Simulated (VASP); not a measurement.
VASP runs on LiBr (space group Fm-3m) share one base input (PBE GGA, plane waves, VASP's PBE PAW potentials (set 64)) and change the settings named in each case.

File KPOINTS:
```
Automatic mesh
0
Gamma
10 10 10
0 0 0
```

### INCAR
```
SYSTEM = LiBr
PREC = Accurate
ENCUT = 400
EDIFF = 1E-6
NELM = 100
ALGO = Normal
LREAL = .FALSE.
LASPH = .TRUE.
ISMEAR = -1
SIGMA = 0.02
GGA = PE
LMAXMIX = 4
LWAVE = .FALSE.
LCHARG = .FALSE.
ISIF = 2
```

**POSCAR**
```
LiBr
1
    0.0000000000     2.7599910000     2.7599910000
    2.7599910000     0.0000000000     2.7599910000
    2.7599910000     2.7599910000     0.0000000000
Li Br
1 1
Direct
  0.0000000000   0.0000000000   0.0000000000
  0.5000000000   0.5000000000   0.5000000000
```

POTCAR, in this order: Li_sv Br (PBE.64 set). Program: vasp_std.

```csv
change,E(σ→0) (eV/atom),pressure (GPa),gap on the mesh (eV)
base run,-3.3456,-0.92,5.02
GGA = PS,-3.4865,-2.22,4.84
"GGA_COMPAT = .FALSE., LNONCOLLINEAR = .TRUE., LSORBIT = .TRUE., MAGMOM = 0.0 0.0 0.0 0.0 0.0 0.0, program vasp_ncl",-3.3581,-0.92,4.84
KPOINTS 4×4×4 Γ-centred mesh,-3.3405,-0.79,5.02
```
 Energies of different potentials or functionals have different zeros. At this cut-off the stress carries a Pulay error, which pulls relaxed volumes low.

The structure comes from a computed database's LiBr entry; how it stands against other phases isn't given here. The cell was not relaxed at this level, and it may have been scaled.
